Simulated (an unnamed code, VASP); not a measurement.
## AlN: VASP beside the unnamed code

Aim: how closely do two programs agree when they are given the same cell, functional and k mesh? The cell is generated by rule, not measured, and may not be a known phase. The structure shown is the end of the unnamed-code relaxation below.

Method: plane waves, with VASP 6.6.1 beside it; PBE, in the unnamed code.

The structure was built from a prototype and need not be the compound's stable phase.

## Step 1: The structure

It takes space group F-43m (No. 216, cubic). Conventional cell: a = 4.401 Å, b = 4.401 Å, c = 4.401 Å, α = 90.00°, β = 90.00°, γ = 90.00°. Nearest to Al lie 4 N at 1.91 Å. Nearest to N lie 4 Al at 1.91 Å. Farther neighbours and most contacts between anions are not listed. That group holds within 0.01 Å; judged at 0.001 Å it is R3m (No. 160).

## Step 2: unnamed code: relaxation, PBE

The unnamed code runs on its default PAW (the set named soft_2) files.

This run makes the geometry at which the two programs are then compared.

Input file input.yaml:

```yaml
crystal:
  lattice:
    - [3.111, 0.0, 0.0]
    - [-1.5555, 2.6942050312, 0.0]
    - [0.0, 0.0, 7.6214862278]
  atoms:
    - { symbol: Al, position: [0.0, 0.0, 0.0] }
    - { symbol: "N", position: [0.0, 0.0, 0.25] }
    - { symbol: Al, position: [0.3333333333, 0.6666666667, 0.3333333333] }
    - { symbol: "N", position: [0.3333333333, 0.6666666667, 0.5833333333] }
    - { symbol: Al, position: [0.6666666667, 0.3333333333, 0.6666666667] }
    - { symbol: "N", position: [0.6666666667, 0.3333333333, 0.9166666667] }
kpoints:
  mp_grid: { grid: [8, 8, 4] }
scf:
  occupations: { method: fixed }
  max_iter: 120
hamiltonian:
  xc: pbe
output: {}
relax:
  f_tol: 0.01
  max_steps: 40
  cell: { fix: [a, b, angles] }
```

On the command line:

```console
dft run input.yaml --threads 4 --pin off --max-ram 16384MiB --backend cpu --events-out ev --progress --plain --runs-dir out
```

Numbers of over 12 decimals in the logs are rounded to 6 here.

Log:

```text
Engine: dft, aarch64-unknown-linux-gnu
Pseudopotentials: kind: paw
Pseudopotential: Al, paw, valence charge 3, recommended cutoff 420 eV (normal), Al.paw
Pseudopotential: N, paw, valence charge 5, recommended cutoff 420 eV (normal), N.paw
Functional definition: PBE
  parameter kappa = 0.804
  parameter beta = 0.066725
  exchange = pbe_x(kappa = kappa, mu = beta*pi^2/3)
  correlation = pbe_c(beta = beta)
Crystal: 6 atoms, lattice volume = 63.881 Å³
Basis set: ecut = 420 eV, 1249 PW (Γ), exchange–correlation on 48×48×108 points (8 copies of the dense FFT grid, shifted against one another)
Bands: 18, of which v1, the nominal top of the filled ones, is band 12 counted from 1 (11 counted from 0)
Symmetry: 18 space group operations
Space group: R3m (ITA 160), of the structure as read, at distance tolerance 4.0e-5 Å
k-points: 35 of 256 (time reversal used)
Non-local potential: Al, projectors of the file, l = 0: 2, l = 1: 2, l = 2: 1
Non-local potential: N, projectors of the file, l = 0: 2, l = 1: 2, l = 2: 1
PAW form: soft (Blöchl's): semilocal exchange-correlation on the pseudo side does not see the compensation charge
PAW one-centre angular grid: Al, 110 points (default); XC on 64 Gauss nodes
PAW one-centre angular grid: N, 110 points (default); XC on 64 Gauss nodes
Initial density: superposition of atomic densities (neutral atoms: chi_scale 0, normalization atom), corrected by the library's trained network
Initial wavefunctions: pseudopotential atomic-orbital guess
Functional: x = pbe(κ = 0.804, μ = 0.219515), c = pbe(β = 0.066725)
SCF iter   1: F=—  HF=-2772.632520 eV  |F-HF|=—  |Δ(HF+E_count)|=         —  Δρ=7.02e-4  dr2=9.94e-5  ethr=1.77e-3  ⟨swp⟩=4.9  Hψ=3013  notcnv=0  defer=129
preconditioner: auto → none  [insulator: Δε(μ)=3.315 eV  Ē_g=13.027 eV  n_scr=4 (ndim 8)  ℏωp=22.8 eV  f_vac=0.000  ε∞_Penn≈4.1]
SCF iter   2: F=—  HF=-2772.632541 eV  |F-HF|=—  |Δ(HF+E_count)|=   2.06e-5  Δρ=3.35e-4  dr2=2.59e-5  ethr=4.14e-7  ⟨swp⟩=2.1  Hψ=1401  notcnv=0  defer=136
SCF iter   3: F=—  HF=-2772.632650 eV  |F-HF|=—  |Δ(HF+E_count)|=   1.09e-4  Δρ=1.88e-4  dr2=1.71e-5  ethr=1.08e-7  ⟨swp⟩=2.0  Hψ=993  notcnv=0  defer=101
automatic band count: iteration 3 solves 17 bands in place of 18: the levels show a gap, and the empty bands left out lie too high to hold charge; the band table lists the bands solved (type scf.n_extra_bands for more)
iter 4 did not close the SCF: its close was put off for the readings that it lacked (scf_convergence_deferred on its scf_iter line)
SCF iter   4: F=-2772.632649 eV  HF=-2772.632649 eV  |F-HF|=4.02e-9  |Δ(HF+E_count)|=   1.12e-6  Δρ=1.59e-5  dr2=9.54e-8  ethr=7.15e-8  ⟨swp⟩=2.1  Hψ=887  notcnv=0  defer=101
iter 5 did not close the SCF: its close was put off for the readings that it lacked (scf_convergence_deferred on its scf_iter line)
SCF iter   5: F=-2772.632649 eV  HF=-2772.632649 eV  |F-HF|=1.03e-8  |Δ(HF+E_count)|=   7.61e-9  Δρ=7.26e-6  dr2=1.71e-8  ethr=3.97e-10  ⟨swp⟩=2.9  Hψ=1021  notcnv=0  defer=101
SCF iter   6: F=-2772.632649 eV  HF=-2772.632649 eV  |F-HF|=6.73e-11  |Δ(HF+E_count)|=   1.40e-8  Δρ=4.06e-7  dr2=3.73e-11  ethr=7.12e-11  ⟨swp⟩=1.7  Hψ=1728  notcnv=0
SCF 1 converged in 6 iterations: F = -2772.632649 eV  dr2 = 3.73e-11
  greatest PAW one-centre occupation: 0.787 electrons in one spin orbital (limit 2), on the N atom at site 5 (counted from 0), in its partial waves of l = 0
relax step   1: F+E_penalty+E_count = -2772.63264858 eV  Δ(F+E_penalty+E_count) = +0.000e0 eV  max|allowed force component| = 1.202e-3 eV/Å  Δτ_max = 0.0000 Å  P = +0.442 GPa  Ω = 63.881 Å³  fix = [a, b, alpha, beta, gamma]  reactions: a +0.464, b +0.464 GPa  (6 SCF iters, dr2 threshold 1.00e-7 eV, accepted)
[...]
relax step   2: F+E_penalty+E_count = -2772.63258502 eV  Δ(F+E_penalty+E_count) = +6.356e-5 eV  max|allowed force component| = 1.496e-3 eV/Å  Δτ_max = 0.0003 Å  P = +0.311 GPa  Ω = 63.923 Å³  energy of the carried Pulay correction = -1.314e-4 eV  fix = [a, b, alpha, beta, gamma]  reactions: a +0.406, b +0.406 GPa  (3 SCF iters, dr2 threshold 3.94e-7 eV, accepted)
[...]
relax step   3: F+E_penalty+E_count = -2772.63254125 eV  Δ(F+E_penalty+E_count) = +4.378e-5 eV  max|allowed force component| = 1.381e-3 eV/Å  Δτ_max = 0.0001 Å  P = +0.260 GPa  Ω = 63.939 Å³  energy of the carried Pulay correction = -1.807e-4 eV  fix = [a, b, alpha, beta, gamma]  reactions: a +0.386, b +0.386 GPa  (4 SCF iters, dr2 threshold 3.60e-8 eV, accepted)
[...]
relax step   4: F+E_penalty+E_count = -2772.63277816 eV  Δ(F+E_penalty+E_count) = -2.369e-4 eV  max|allowed force component| = 1.384e-3 eV/Å  Δτ_max = 0.0000 Å  P = +0.265 GPa  Ω = 63.939 Å³  fix = [a, b, alpha, beta, gamma]  reactions: a +0.389, b +0.389 GPa  stress off target by 1.70e-2 GPa on what of the cell is left free  SCF on the basis re-selected at this cell (its energy is not comparable with the rows above)  (5 SCF iters)
basis re-selected at this cell: Δ(F+E_penalty+E_count) = -2.369e-4 eV, ΔP = +0.005 GPa vs the last step (what re-selecting the basis moved, of the pressure what is left beyond the Pulay correction that the steps carried, after the strain that the cell walked since its last selection, with what the two solves' SCF thresholds leave and, on support functions, any second-order correction that the steps lacked; it is no m [...]
SCF converged after 5 iterations
Free energy (F): -2772.632778 eV
Harris-Foulkes:  -2772.632778 eV  (|F-HF|=4.09e-12)
Internal energy: -2772.632778 eV  (E = F + TS)
E sigma→0 (E₀):  -2772.632778 eV
Fermi energy:    6.738755 eV
--- Per-component energies (eV) ---
  E_band       = 41.496132
  E_kinetic    = 475.528081
  E_local      = -674.622928  (includes V_loc(G=0)·N_el)
  E_nonlocal   = 165.941235
  E_hartree    = 233.434936
  E_xc         = -304.683852
  E_vxc        = -322.807564  (∫ρ·V_xc dr)
  E_paw        = -1785.129011  (= ΣΔE_a)
  E_vpaw       = -69.412840  (= ΣTr[D̂ρ^β])
  E_aug_tail   = 0.000290  (compensation charges beyond the density's cutoff)
  E_ewald      = -883.101529
  E_smearing   = -0.000000  (= −TS)
  E_closure    = 0.000000  (closes the sum)
  Σ components = -2772.632778   (vs F -2772.632778, Δ=0.00e0)
--- Forces (eV/Å), atoms counted from 1 ---
  atom   1  Al     0.00000000     0.00000000    -0.00138208
  atom   2  N      0.00000000    -0.00000000     0.00138500
  atom   3  Al     0.00000000     0.00000000    -0.00138208
  atom   4  N      0.00000000    -0.00000000     0.00138500
  atom   5  Al     0.00000000     0.00000000    -0.00138208
  atom   6  N      0.00000000    -0.00000000     0.00138500
  max |Σ_I F_I| component: 8.74e-6 eV/Å
--- Stress (GPa, compression-positive) ---
        0.389398       0.000000      -0.000000
        0.000000       0.389398      -0.000000
       -0.000000      -0.000000       0.016986
  P = ⅓ Tr σ = 0.2653 GPa (2.653 kbar)
--- Relaxed structure (3 steps of the walk, 3 accepted, 1 SCFs on fresh bases) ---
  F+E_penalty+E_count = -2772.63277816 eV   max|allowed force component| = 1.384e-3 eV/Å   (the final SCF, on the basis selected at the relaxed cell)
  cell:  # Å, volume = 63.9391 Å³
    - [3.111000, 0, 0]
    - [-1.555500, 2.694205, 0]
    - [0, 0, 7.628438]
  atoms:
    - { symbol: Al, position: [0, 0, 5.264081337886415e-5] }
    - { symbol: N, position: [0, 0, 0.249947] }
    - { symbol: Al, position: [0.333333, 0.666667, 0.333386] }
    - { symbol: N, position: [0.333333, 0.666667, 0.583281] }
    - { symbol: Al, position: [0.666667, 0.333333, 0.666719] }
    - { symbol: N, position: [0.666667, 0.333333, 0.916614] }
```

The job ended after 3.4 s (4 threads of Arm Neoverse V1, shared host; peak memory 0.39 GiB).

The column dr2 measures how far the density is from self-consistency, as an energy; F and HF (Harris–Foulkes) agree once it is small.

## Step 3: VASP: single point, PBE

The same cell, functional and mesh now go to VASP, with its own data sets.

Lines of VASP's logs that name or quote its potential files are left out.

Input file INCAR:

```
SYSTEM = AlN
PREC = Accurate
ENCUT = 600
EDIFF = 1E-06
NELM = 120
ISMEAR = 0
SIGMA = 0.01
LREAL = .FALSE.
ALGO = Normal
GGA = PE
NBANDS = 18
LORBIT = 11
LWAVE = .FALSE.
LCHARG = .FALSE.
ISIF = 2
LASPH = .TRUE.
GGA_COMPAT = .FALSE.
EFERMI = MIDGAP
KPAR = 2
```

Input file POSCAR:

```
AlN
1.0
    3.1110000000      0.0000000000      0.0000000000
   -1.5555000000      2.6942050312      0.0000000000
    0.0000000000      0.0000000000      7.6284384383
Al N
3 3
Direct
    0.0000000000      0.0000000000      0.0000526408
    0.3333333333      0.6666666667      0.3333859741
    0.6666666667      0.3333333333      0.6667193075
    0.0000000000      0.0000000000      0.2499473592
    0.3333333333      0.6666666667      0.5832806925
    0.6666666667      0.3333333333      0.9166140259
```

Input file KPOINTS:

```
Automatic mesh
0
Gamma
8 8 4
0 0 0
```

The projector-augmented-wave data sets are Al and N (PBE family, release 64).

On the command line:

```console
mpirun -np 2 vasp_std
```

Log:

```text
[banner, memory and clock lines left out]
running    2 mpi-ranks, on    1 nodes
 distrk:  each k-point on    1 cores,    2 groups
 distr:  one band on    1 cores,    1 groups

 POSCAR found type information on POSCAR AlN
 POSCAR found :  2 types and       6 ions
 LDA part: xc-table for (Slater+PW92), standard interpolation
 POSCAR, INCAR and KPOINTS ok, starting setup
 FFT: planning ... GRIDC
 FFT: planning ... GRID_SOFT
 FFT: planning ... GRID
 WAVECAR not read
 entering main loop
       N       E                     dE             d eps       ncg     rms          rms(c)
DAV:   1     0.937880566339E+02    0.93788E+02   -0.12369E+04  1260   0.132E+03
DAV:   2    -0.442584219522E+02   -0.13805E+03   -0.13331E+03  1624   0.260E+02
DAV:   3    -0.515153741204E+02   -0.72570E+01   -0.72376E+01  1672   0.674E+01
DAV:   4    -0.515614906494E+02   -0.46117E-01   -0.46097E-01  1708   0.575E+00
DAV:   5    -0.515620860854E+02   -0.59544E-03   -0.59539E-03  1728   0.588E-01    0.147E+01
DAV:   6    -0.445467191386E+02    0.70154E+01   -0.28026E+01  1588   0.330E+01    0.507E+00
DAV:   7    -0.445668785085E+02   -0.20159E-01   -0.80147E-01  1446   0.580E+00    0.350E+00
DAV:   8    -0.445503580062E+02    0.16521E-01   -0.96794E-02  1404   0.292E+00    0.486E-01
DAV:   9    -0.445459834041E+02    0.43746E-02   -0.18981E-02  1586   0.819E-01    0.269E-01
DAV:  10    -0.445467587769E+02   -0.77537E-03   -0.36692E-03  1650   0.378E-01    0.158E-01
DAV:  11    -0.445466023426E+02    0.15643E-03   -0.54308E-04  1578   0.151E-01    0.362E-02
DAV:  12    -0.445466045142E+02   -0.21716E-05   -0.12089E-05  1570   0.296E-02    0.884E-03
DAV:  13    -0.445466036552E+02    0.85902E-06   -0.12286E-05  1768   0.223E-02    0.597E-03
DAV:  14    -0.445466037055E+02   -0.50274E-07   -0.39073E-07   742   0.497E-03
   1 F= -.44546604E+02 E0= -.44546604E+02  d E =0.000000E+00
```

Hardware: 2 MPI ranks of Intel Xeon Platinum 8375C at 2.90GHz (Ice Lake), shared host.

Parts of OUTCAR (step 3):

```text
ion  position               nearest neighbor table
   1  0.000  0.000  0.000-   6 1.91   6 1.91   6 1.91   4 1.91   3 3.11   2 3.11   3 3.11   2 3.11
                             2 3.11   3 3.11
   2  0.333  0.667  0.333-   4 1.91   4 1.91   4 1.91   5 1.91   1 3.11   1 3.11   1 3.11   3 3.11
                             3 3.11   3 3.11
   3  0.667  0.333  0.667-   5 1.91   5 1.91   5 1.91   6 1.91   1 3.11   1 3.11   1 3.11   2 3.11
                             2 3.11   2 3.11
   4  0.000  0.000  0.250-   2 1.91   2 1.91   2 1.91   1 1.91
   5  0.333  0.667  0.583-   3 1.91   3 1.91   3 1.91   2 1.91
   6  0.667  0.333  0.917-   1 1.91   1 1.91   1 1.91   3 1.91

  LATTYP: Found a hexagonal cell.
 ALAT       =     3.1110000000
 C/A-ratio  =     2.4520856439

 Subroutine GETGRP returns: Found  6 space group operations
 (whereof  6 operations were pure point group operations)

The static configuration has the point symmetry C_3v.

 Found     35 irreducible k-points:

   k-points           NKPTS =     35   k-points in BZ     NKDIM =     35   number of bands    NBANDS=     18

   dimension x,y,z NGX =    28 NGY =   28 NGZ =   64
   dimension x,y,z NGXF=    56 NGYF=   56 NGZF=  128

   ENCUT  =  600.0 eV  44.10 Ry    6.64 a.u.   6.21  6.21 15.24*2*pi/ulx,y,z

   NELECT =      24.0000    total number of electrons

 k-points in reciprocal lattice and weights: Automatic mesh
   0.00000000  0.00000000  0.00000000       0.004
   0.12500000  0.00000000  0.00000000       0.023
   0.25000000  0.00000000  0.00000000       0.023
   0.37500000  0.00000000  0.00000000       0.023
   0.50000000  0.00000000  0.00000000       0.012
   0.12500000  0.12500000  0.00000000       0.023
   0.25000000  0.12500000  0.00000000       0.047
   0.37500000  0.12500000  0.00000000       0.047
   0.25000000  0.25000000  0.00000000       0.023
[...]
0.25000000  0.25000000  0.50000000       0.023
   0.37500000  0.25000000  0.50000000       0.023

 average (electrostatic) potential at core
       1 -71.9299       2 -71.9299       3 -71.9299       4 -60.1830       5 -60.1830
       6 -60.1830

 E-fermi :   7.4119

 k-point     1 :       0.0000    0.0000    0.0000
  band No.  band energies     occupation
    ...
      8       5.3929      2.00000
      9       5.3929      2.00000
     10       5.7512      2.00000
     11       5.7604      2.00000
     12       5.7604      2.00000
     13       9.7539      0.00000
     14      12.5771      0.00000
     15      12.5771      0.00000
     16      15.9689      0.00000
     17      15.9689      0.00000
    ...

 k-point     2 :       0.1250    0.0000    0.0000
  band No.  band energies     occupation
    ...
      8       4.9427      2.00000
      9       5.0300      2.00000
     10       5.4438      2.00000
     11       5.6216      2.00000
     12       5.6825      2.00000
     13      10.6299      0.00000
     14      12.7223      0.00000
     15      13.1460      0.00000
     16      15.2397      0.00000
     17      15.3669      0.00000
    ...

 k-point     3 :       0.2500    0.0000    0.0000
  band No.  band energies     occupation
    ...
      8       4.0150      2.00000
      9       4.5408      2.00000
     10       5.2407      2.00000
     11       5.3108      2.00000
     12       5.4358      2.00000
     13      11.3435      0.00000
     14      11.9558      0.00000
     15      13.4772      0.00000
     16      14.7983      0.00000
     17      15.5722      0.00000
    ...

  Total        0.0011983      0.0011983     -0.1480147      0.0000000     -0.0000000      0.0000000
  in kB        0.0300262      0.0300262     -3.7089334      0.0000000     -0.0000000      0.0000000
  external PRESSURE =      -1.2162936 kB  Pullay stress =       0.0000000 kB

  energy-cutoff  :      600.00
  volume of cell :       63.94
      direct lattice vectors                 reciprocal lattice vectors
     3.111000000  0.000000000  0.000000000     0.321440051  0.185583500  0.000000000
    -1.555500000  2.694205031  0.000000000     0.000000000  0.371167000  0.000000000
     0.000000000  0.000000000  7.628438438     0.000000000  0.000000000  0.131088428

 POSITION                                       TOTAL-FORCE (eV/Angst)
 -----------------------------------------------------------------------------------
      0.00000      0.00000      0.00040         0.000000     -0.000000     -0.001295
     -0.00000      1.79614      2.54321         0.000000     -0.000000     -0.001295
      1.55550      0.89807      5.08603        -0.000000      0.000000     -0.001295
      0.00000      0.00000      1.90671        -0.000000      0.000000      0.001295
     -0.00000      1.79614      4.44952        -0.000000      0.000000      0.001295
      1.55550      0.89807      6.99233        -0.000000      0.000000      0.001295
 -----------------------------------------------------------------------------------
    total drift:                                0.000000     -0.000000      0.000031

  FREE ENERGIE OF THE ION-ELECTRON SYSTEM (eV)
  ---------------------------------------------------
  free  energy   TOTEN  =       -44.5466037055 eV

  energy  without entropy=      -44.5466037055  energy(sigma->0) =      -44.54660371

 total charge
# of ion       s       p       d       tot
------------------------------------------
    1        0.367   0.434   0.000   0.802
    2        0.367   0.434   0.000   0.802
    3        0.367   0.434   0.000   0.802
    4        1.219   2.613   0.000   3.832
    5        1.219   2.613   0.000   3.832
    6        1.219   2.613   0.000   3.832
--------------------------------------------------
tot          4.759   9.141   0.000  13.901

[... 3 further parts left out ...]
```

The run ends at a pressure of -0.12 GPa, with forces up to 0.0013 eV/Å.

## Step 4: Side by side

Known differences besides the potentials themselves: fixed occupations in the unnamed code, narrow Gaussian smearing in VASP; the cutoff is 420 eV in the unnamed code and 600 eV in VASP; the unnamed code's pressure holds a Pulay correction, VASP's none. Total energies have different zeros and are not compared.

The two programs side by side:

```tsv
quantity	unnamed code	VASP	difference
pressure (GPa)	0.27	-0.12	+0.39
gap on the k mesh (eV)	3.310	3.303	+0.007
```

A gap on the mesh is an upper bound, since the band edges may lie between its points.

## Step 5: Outcome

| Item | Value |
| --- | --- |
| difference in gap on the k mesh (single point, PBE) | 0.0068 eV |

In words: The difference in gap on the k mesh is 0.0068 eV (single point, PBE), within the 0.08 eV picked in this series as the mark of a large difference. How closely two codes agree says nothing of how well the functional describes the real material.

[Lines on the potential files, build, host, timing and source positions are cut from VASP's logs without a mark.]

[Logs are printed without paths, hosts, clocks, repeated set-up lines and the standing remarks that a program may print on its own settings, such as how far it seeks lower states.]

[Hosts, paths, dates, database ids (printed as entryN), source tags and the programs' standing remarks are cut or masked in the printed files.]

[VASP runs that did not converge can be left out without a line of their own.]
